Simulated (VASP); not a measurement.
A convergence study with VASP on HfB₂ (AlB2 type): a few settings are varied, all else stays as given below, so the limit is that of these other settings. The cell's lengths are 1 % over those of the tabulated start and one atom is moved, so it is off equilibrium.

```xyz
3
Lattice="1.5857 -2.7465 0.0000 1.5857 2.7465 0.0000 0.0000 0.0000 3.5148" Properties=species:S:1:pos:R:3 pbc="T T T"
Hf     0.0000     0.0000     0.0000
B      1.5857     0.9155     1.7574
B      1.6463    -0.9155     1.7574
```

Level of theory: PBE GGA, VASP's PBE PAW potentials (set 64) (plane waves; VASP 6.6.1). The last row used: 900 eV cut-off, 9×9×8 Γ-centred mesh, first-order Methfessel-Paxton smearing of 0.10 eV, potentials Hf_pv B_h.

Unless said otherwise, spin-orbit coupling is left out, though it shifts the bands of the heavy elements here. Energies of different potentials or hybrids have different zeros.

```
setting                        E (eV/atom)  pressure (GPa)  largest force (eV/Å)  plane waves
-----------------------------  -----------  --------------  --------------------  -----------
ENCUT = 300, POTCAR Hf_pv B        -8.7708           -7.41                 0.896          376
ENCUT = 400, POTCAR Hf_pv B     (withheld)      (withheld)                 0.906          564
ENCUT = 520, POTCAR Hf_pv B        -8.7816           -5.88                 0.905          836
ENCUT = 700, POTCAR Hf_pv B        -8.7827           -5.85                 0.905         1306
ENCUT = 900, POTCAR Hf_pv B        -8.7828           -5.83                 0.905         1901
ENCUT = 300, POTCAR Hf B           -8.7975           -7.38                 0.903          376
ENCUT = 400, POTCAR Hf B           -8.8058           -6.01                 0.912          564
ENCUT = 520, POTCAR Hf B           -8.8061           -6.03                 0.911          836
ENCUT = 700, POTCAR Hf B           -8.8071           -6.04                 0.911         1306
ENCUT = 900, POTCAR Hf B           -8.8072           -6.03                 0.911         1901
ENCUT = 300, POTCAR Hf_sv B        -9.7056           -7.15                 0.898          376
ENCUT = 400, POTCAR Hf_sv B        -9.7177           -6.03                 0.906          564
ENCUT = 700, POTCAR Hf_sv B        -9.7197           -5.60                 0.905         1306
ENCUT = 900, POTCAR Hf_sv B        -9.7198           -5.57                 0.905         1901
ENCUT = 300, POTCAR Hf_pv B_s      -8.7724           -6.22                 0.903          376
ENCUT = 400, POTCAR Hf_pv B_s   (withheld)      (withheld)                 0.907          564
ENCUT = 520, POTCAR Hf_pv B_s      -8.7797           -5.78                 0.907          836
ENCUT = 700, POTCAR Hf_pv B_s      -8.7802           -5.71                 0.907         1306
ENCUT = 900, POTCAR Hf_pv B_s      -8.7802           -5.71                 0.907         1901
ENCUT = 300, POTCAR Hf_pv B_h      -8.5908          -16.15                 0.811          376
ENCUT = 400, POTCAR Hf_pv B_h      -8.6923          -11.94                 0.984          564
ENCUT = 520, POTCAR Hf_pv B_h      -8.7484           -8.60                 0.886          836
ENCUT = 700, POTCAR Hf_pv B_h      -8.7788           -6.47                 0.908         1306
ENCUT = 900, POTCAR Hf_pv B_h      -8.7821           -5.93                 0.902         1901
```

Problem. What belongs in the gaps?

Solution. 
- ENCUT = 400, POTCAR Hf_pv B_s, E (eV/atom): -8.7773
- ENCUT = 400, POTCAR Hf_pv B_s, pressure (GPa): -5.92
- ENCUT = 400, POTCAR Hf_pv B, E (eV/atom): -8.7810
- ENCUT = 400, POTCAR Hf_pv B, pressure (GPa): -5.89

Left out are rungs that failed or repeat a setting and relaxations that didn't move; long series are thinned to 24 rows.

The compound is HfB2 in the AlB2 type structure. The cell was not relaxed at this level, it is distorted from the ideal structure.
